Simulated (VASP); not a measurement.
# ZrPbO3 (Pm-3m) in VASP: single point with r2SCAN

Aim: the single point of ZrPbO3 with r2SCAN.

Everything below comes from runs of VASP 6.6.1. Logs are shortened: lines on timing, memory, paths and dates and some standing lists are left out, and cuts for length are marked.

**1. The cell of the first run**

The structure is cubic, space group Pm-3m (No. 221). Conventional cell: a = 4.160 Å, b = 4.160 Å, c = 4.160 Å, α = 90.00°, β = 90.00°, γ = 90.00°. Pb (site symmetry m-3m) has 12 O at 2.94 Å and 8 Zr at 3.60 Å within 3.9 Å. Zr (site symmetry m-3m) has 6 O at 2.08 Å within 2.8 Å. O (site symmetry 4/mmm) has 2 Zr at 2.08 Å within 2.8 Å.

**2. Single point, r2SCAN (14.40 Å³/atom)**

Contents of POSCAR:

```
ZrPbO3
1.0
    4.1599000000      0.0000000000      0.0000000000
    0.0000000000      4.1599000000      0.0000000000
    0.0000000000      0.0000000000      4.1599000000
Pb Zr O
1 1 3
Direct
    0.0000000000      0.0000000000      0.0000000000
    0.5000000000      0.5000000000      0.5000000000
    0.5000000000      0.5000000000      0.0000000000
    0.5000000000      0.0000000000      0.5000000000
    0.0000000000      0.5000000000      0.5000000000
```

Contents of INCAR.step1:

```
SYSTEM = ZrPbO3
ALGO     = Normal         ! electronic algorithm
EDIFF    = 1E-5           ! SCF threshold, eV
ENCUT    = 660            ! plane-wave cutoff, eV
GGA      = PE             ! functional
GGA_COMPAT= .False.      
ISMEAR   = 0              ! smearing method
LASPH    = .True.         ! aspherical terms in the spheres
LCHARG   = .False.        ! write CHGCAR
LREAL    = .False.        ! projectors in reciprocal space
LWAVE    = .True.         ! write WAVECAR
NBANDS   = 30             ! bands
NELM     = 120            ! most SCF steps
PREC     = Accurate       ! precision mode
SIGMA    = 0.02           ! smearing width, eV
```

Contents of INCAR.step2:

```
SYSTEM = ZrPbO3
ALGO     = Normal         ! electronic algorithm
EDIFF    = 1E-6           ! SCF threshold, eV
ENCUT    = 660            ! plane-wave cutoff, eV
GGA_COMPAT= .False.      
ISIF     = 2              ! what is computed and relaxed
ISMEAR   = 0              ! smearing method
ISTART   = 1            
LASPH    = .True.         ! aspherical terms in the spheres
LCHARG   = .False.        ! write CHGCAR
LMIXTAU  = .True.       
LREAL    = .False.        ! projectors in reciprocal space
LWAVE    = .False.        ! write WAVECAR
METAGGA  = R2SCAN         ! meta-GGA
NBANDS   = 30             ! bands
NELM     = 120            ! most SCF steps
PREC     = Accurate       ! precision mode
SIGMA    = 0.02           ! smearing width, eV
```

Contents of KPOINTS:

```
k-points
0
Gamma
  6 6 6
  0 0 0
```

Potentials or basis: VASP PAW PBE potentials, release 64 (Pb_d, Zr_sv, O).

Started as:

```
> cat potpaw_PBE.64/Pb_d/POTCAR potpaw_PBE.64/Zr_sv/POTCAR potpaw_PBE.64/O/POTCAR > POTCAR
> cp INCAR.step1 INCAR
> mpirun -np 1 vasp_std > vasp.out
> cp INCAR.step2 INCAR
> mpirun -np 1 vasp_std > vasp.out
```

OUTCAR:

```text
SYSTEM = ZrPbO3
   EDIFF = 1E-6
   ENCUT = 660
   ISIF = 2
   ISMEAR = 0
   ISTART = 1
   LASPH = .True.
   LREAL = .False.
   METAGGA = R2SCAN
   NELM = 120
   PREC = Accurate

 ion  position               nearest neighbor table
   1  0.000  0.000  0.000-   3 2.94   4 2.94   5 2.94   4 2.94   5 2.94   3 2.94   5 2.94   5 2.94
                             3 2.94   4 2.94   4 2.94   3 2.94   2 3.60   2 3.60   2 3.60   2 3.60
   2  0.500  0.500  0.500-   3 2.08   4 2.08   5 2.08   3 2.08   4 2.08   5 2.08   1 3.60   1 3.60
                             1 3.60   1 3.60   1 3.60   1 3.60   1 3.60   1 3.60
   3  0.500  0.500  0.000-   2 2.08   2 2.08   1 2.94   1 2.94   1 2.94   1 2.94
   4  0.500  0.000  0.500-   2 2.08   2 2.08   1 2.94   1 2.94   1 2.94   1 2.94
   5  0.000  0.500  0.500-   2 2.08   2 2.08   1 2.94   1 2.94   1 2.94   1 2.94

  LATTYP: Found a simple cubic cell.
 ALAT       =     4.1599000000

  Lattice vectors:

 A1 = (   4.1599000000,   0.0000000000,   0.0000000000)
 A2 = (   0.0000000000,   4.1599000000,   0.0000000000)
 A3 = (   0.0000000000,   0.0000000000,   4.1599000000)

Analysis of symmetry for initial positions (statically):
=====================================================================
 Subroutine PRICEL returns:
 Original cell was already a primitive cell.

 Routine SETGRP: Setting up the symmetry group for a
 simple cubic supercell.

 Subroutine GETGRP returns: Found 48 space group operations
 (whereof 48 operations were pure point group operations)
 out of a pool of 48 trial point group operations.

The static configuration has the point symmetry O_h .

Analysis of symmetry for dynamics (positions and initial velocities):
=====================================================================
 Subroutine PRICEL returns:
 Original cell was already a primitive cell.

 Routine SETGRP: Setting up the symmetry group for a
 simple cubic supercell.

 Subroutine GETGRP returns: Found 48 space group operations
 (whereof 48 operations were pure point group operations)
 out of a pool of 48 trial point group operations.

The dynamic configuration has the point symmetry O_h .

 Subroutine INISYM returns: Found 48 space group operations
 (whereof 48 operations are pure point group operations),
 and found     1 'primitive' translations

----------------------------------------------------------------------------------------

                                     Primitive cell

  volume of cell :      71.9861

  direct lattice vectors                    reciprocal lattice vectors
     4.159900000  0.000000000  0.000000000     0.240390394  0.000000000  0.000000000
     0.000000000  4.159900000  0.000000000     0.000000000  0.240390394  0.000000000
     0.000000000  0.000000000  4.159900000     0.000000000  0.000000000  0.240390394

  length of vectors
     4.159900000  4.159900000  4.159900000     0.240390394  0.240390394  0.240390394

  position of ions in fractional coordinates (direct lattice)
     0.000000000  0.000000000  0.000000000
     0.500000000  0.500000000  0.500000000
     0.500000000  0.500000000  0.000000000
     0.500000000  0.000000000  0.500000000
     0.000000000  0.500000000  0.500000000

  ion indices of the primitive-cell ions
   primitive index   ion index
                 1           1
                 2           2
                 3           3
                 4           4
                 5           5

----------------------------------------------------------------------------------------

 KPOINTS: k-points

Automatic generation of k-mesh.
 Grid dimensions read from file:
 generate k-points for:    6    6    6

 Generating k-lattice:

  Cartesian coordinates                     Fractional coordinates (reciprocal lattice)
     0.040065066  0.000000000  0.000000000     0.166666667  0.000000000  0.000000000
     0.000000000  0.040065066  0.000000000     0.000000000  0.166666667  0.000000000
     0.000000000  0.000000000  0.040065066     0.000000000  0.000000000  0.166666667

  Length of vectors
     0.040065066  0.040065066  0.040065066

  Shift w.r.t. Gamma in fractional coordinates (k-lattice)
     0.000000000  0.000000000  0.000000000

 Subroutine IBZKPT returns following result:
 ===========================================

 Found     20 irreducible k-points:

 Following reciprocal coordinates:
            Coordinates               Weight
  0.000000  0.000000  0.000000      1.000000
  0.166667  0.000000  0.000000      6.000000
  0.333333  0.000000  0.000000      6.000000
  0.500000  0.000000  0.000000      3.000000
  0.166667  0.166667  0.000000     12.000000
  0.333333  0.166667  0.000000     24.000000
[... 12 lines left out ...]
  0.500000  0.500000  0.333333      6.000000
  0.500000  0.500000  0.500000      1.000000
   k-points           NKPTS =     20   k-points in BZ     NKDIM =     20   number of bands    NBANDS=     30
   number of dos      NEDOS =    301   number of ions     NIONS =      5
   total plane-waves  NPLWV =  46656
   dimension x,y,z NGX =    36 NGY =   36 NGZ =   36
   dimension x,y,z NGXF=    72 NGYF=   72 NGZF=   72
   ions per type =               1   1   3
   NGX,Y,Z   is equivalent  to a cutoff of  14.39, 14.39, 14.39 a.u.
   NGXF,Y,Z  is equivalent  to a cutoff of  28.77, 28.77, 28.77 a.u.
 SYSTEM =  ZrPbO3
   PREC   = accura    normal or accurate (medium, high low for compatibility)
   ISTART =      1    job   : 0-new  1-cont  2-samecut
   ICHARG =      0    charge: 1-file 2-atom 10-const
   ISPIN  =      1    spin polarized calculation?
   LNONCOLLINEAR =      F non collinear calculations
   LSORBIT =      F    spin-orbit coupling
   LASPH  =      T    aspherical Exc in radial PAW
   ENCUT  =  660.0 eV  48.51 Ry    6.96 a.u.   8.71  8.71  8.71*2*pi/ulx,y,z
   NELM   =    120;   NELMIN=  2; NELMDL=  0     # of ELM steps
   EDIFF  = 0.1E-05   stopping-criterion for ELM
   LREAL  =      F    real-space projection
   EDIFFG = 0.1E-04   stopping-criterion for IOM
   NSW    =      0    number of steps for IOM
   IBRION =     -1    ionic relax: 0-MD 1-quasi-New 2-CG
   NFREE  =      0    steps in history (QN), initial steepest desc. (CG)
   ISIF   =      2    stress and relaxation
   ISYM   =      2    0-nonsym 1-usesym 2-fastsym
   POTIM  = 0.5000    time-step for ionic-motion
   TEBEG  =    0.0;   TEEND  =   0.0 temperature during run
   PSTRESS=    0.0 pullay stress
   NELECT =      44.0000    total number of electrons
   NUPDOWN=      -1.0000    fix difference up-down
   EMIN   =  10.00;   EMAX   =-10.00  energy-range for DOS
   EFERMI =   0.00;   METHOD = LEGACY
   ISMEAR =     0;   SIGMA  =   0.02  broadening in eV -4-tet -1-fermi 0-gaus
   EFERMI_NEDOS =   21; number of points for ismear=-14 and -15
   IALGO  =     38    algorithm
   IMIX   =      4    mixing-type and parameters
     AMIX     =   0.40;   BMIX     =  1.00
     AMIX_MAG =   1.60;   BMIX_MAG =  1.00
  volume/ion in A,a.u.               =      14.40        97.16
  Fermi-wavevector in a.u.,A,eV,Ry     =   1.389343  2.625478 26.262974  1.930274
  Thomas-Fermi vector in A             =   2.513383
   LORBIT       =      0    0 simple, 1 ext, 2 COOP (PROOUT), +10 PAW based schemes
   METAGGA = R2SCAN    functional components
   LHFCALC =     F    Hartree Fock is set to
   AEXX    =    0.0000 exact exchange contribution
   IVDW    =     0    specifies the selected vdW correction
   LEPSILON=     F    determine dielectric tensor
   LRPA    =     F    only Hartree local field effects (RPA)
 non-spin polarized calculation
 Gauss-broadening in eV      SIGMA  =   0.02
  energy-cutoff  :      660.00
  volume of cell :       71.99
 maximum number of plane-waves:      2800
 NGX is ok and might be reduce to    36
   NGX = 17   NGY = 17   NGZ = 17

 number of electron      43.9999996 magnetization

 Free energy of the ion-electron system (eV)
  ---------------------------------------------------
  ext. energy  EPLUGINS =         0.00000000
  ---------------------------------------------------
  free energy    TOTEN  =      -110.37496480 eV

  energy without entropy =     -110.37496480  energy(sigma->0) =     -110.37496480

 E-fermi :   5.2183     XC(G=0): -11.5778

 val. band max:        5.1274558325   @ k =   0.5000   0.5000   0.0000
 cond. band min:       7.9712672193   @ k =   0.5000   0.0000   0.0000
 fundamental gap:      2.8438113867
 Fermi energy:         5.2183420760

 k-point     1 :       0.0000    0.0000    0.0000
  band No.  band energies     occupation
      1     -43.3172      2.00000
      2     -20.7739      2.00000
      3     -20.7739      2.00000
      4     -20.7739      2.00000
      5     -12.6052      2.00000
      6     -12.1885      2.00000
[... 22 lines left out ...]
     29      13.1934      0.00000
     30      13.1934      0.00000

 k-point     2 :       0.1667    0.0000    0.0000
  band No.  band energies     occupation
      1     -43.3161      2.00000
      2     -20.8581      2.00000
      3     -20.7722      2.00000
      4     -20.7722      2.00000
      5     -12.5034      2.00000
      6     -12.1600      2.00000
[... 22 lines left out ...]
     29      13.2269      0.00000
     30      14.1038      0.00000

 k-point     3 :       0.3333    0.0000    0.0000
  band No.  band energies     occupation
      1     -43.3140      2.00000
      2     -21.0173      2.00000
      3     -20.7689      2.00000
      4     -20.7689      2.00000
      5     -12.3938      2.00000
      6     -12.0973      2.00000
[... 22 lines left out ...]
     29      13.2767      0.00000
     30      15.4436      0.00000

 k-point     4 :       0.5000    0.0000    0.0000
  band No.  band energies     occupation
      1     -43.3129      2.00000
      2     -21.0929      2.00000
      3     -20.7672      2.00000
      4     -20.7672      2.00000
      5     -12.3549      2.00000
      6     -12.0622      2.00000
[... 22 lines left out ...]
     29      13.2956      0.00000
     30      15.9382      0.00000

 k-point     5 :       0.1667    0.1667    0.0000
  band No.  band energies     occupation
      1     -43.3151      2.00000
      2     -20.8574      2.00000
      3     -20.8549      2.00000
      4     -20.7705      2.00000
      5     -12.3972      2.00000
      6     -12.0251      2.00000
[... 22 lines left out ...]
     29      13.6706      0.00000
     30      14.5745      0.00000
[... 394 lines left out ...]
     29      16.8940      0.00000
     30      16.8940      0.00000

 k-point    18 :       0.5000    0.3333    0.3333
  band No.  band energies     occupation
      1     -43.3066      2.00000
      2     -21.0790      2.00000
      3     -21.0027      2.00000
      4     -21.0017      2.00000
      5     -11.6624      2.00000
      6     -11.5969      2.00000
[... 22 lines left out ...]
     29      16.6518      0.00000
     30      17.5900      0.00000

 k-point    19 :       0.5000    0.5000    0.3333
  band No.  band energies     occupation
      1     -43.3055      2.00000
      2     -21.0769      2.00000
      3     -21.0769      2.00000
      4     -21.0003      2.00000
      5     -11.6814      2.00000
      6     -11.4668      2.00000
[... 22 lines left out ...]
     29      16.4798      0.00000
     30      17.5418      0.00000

 k-point    20 :       0.5000    0.5000    0.5000
  band No.  band energies     occupation
      1     -43.3045      2.00000
      2     -21.0751      2.00000
      3     -21.0751      2.00000
      4     -21.0751      2.00000
      5     -11.5181      2.00000
      6     -11.5181      2.00000
[... 22 lines left out ...]
     29      16.4956      0.00000
     30      16.4956      0.00000

------------------------ aborting loop because EDIFF is reached ----------------------------------------

  FORCE on cell =-STRESS in cart. coord.  units (eV):
  Direction    XX          YY          ZZ          XY          YZ          ZX
  --------------------------------------------------------------------------------------
  -------------------------------------------------------------------------------------
  Total        0.0181956      0.0181956      0.0181956     -0.0000000     -0.0000000      0.0000000
  in kB        0.4049745      0.4049745      0.4049745     -0.0000000     -0.0000000      0.0000000
  external PRESSURE =       0.4049745 kB  Pullay stress =       0.0000000 kB

 VOLUME and BASIS-vectors are now :
 -----------------------------------------------------------------------------
  energy-cutoff  :      660.00
  volume of cell :       71.99
      direct lattice vectors                 reciprocal lattice vectors
     4.159900000  0.000000000  0.000000000     0.240390394  0.000000000  0.000000000
     0.000000000  4.159900000  0.000000000     0.000000000  0.240390394  0.000000000
     0.000000000  0.000000000  4.159900000     0.000000000  0.000000000  0.240390394

 POSITION                                       TOTAL-FORCE (eV/Angst)
 -----------------------------------------------------------------------------------
      0.00000      0.00000      0.00000         0.000000      0.000000      0.000000
      2.07995      2.07995      2.07995         0.000000      0.000000      0.000000
      2.07995      2.07995      0.00000         0.000000      0.000000      0.000000
      2.07995      0.00000      2.07995         0.000000      0.000000      0.000000
      0.00000      2.07995      2.07995         0.000000      0.000000      0.000000
 -----------------------------------------------------------------------------------
    total drift:                                0.000000      0.000000      0.000000

  FREE ENERGIE OF THE ION-ELECTRON SYSTEM (eV)
  ---------------------------------------------------
  free  energy   TOTEN  =      -110.3749647990 eV

  energy  without entropy=     -110.3749647990  energy(sigma->0) =     -110.37496480
```

Wall time 4.7 min (1 thread of Intel Xeon 8481C, shared host); peak memory 0.25 GiB.

Results:

```
Free energy            : -110.3750 eV
Pressure               : 0.0 GPa
Band gap on the k mesh : 2.84 eV (least direct gap 2.89 eV)
```

Caveat: the PAW data sets were made with another functional, which shifts forces and pressure a little; spin-orbit coupling is left out, which moves the levels of the heavy elements.
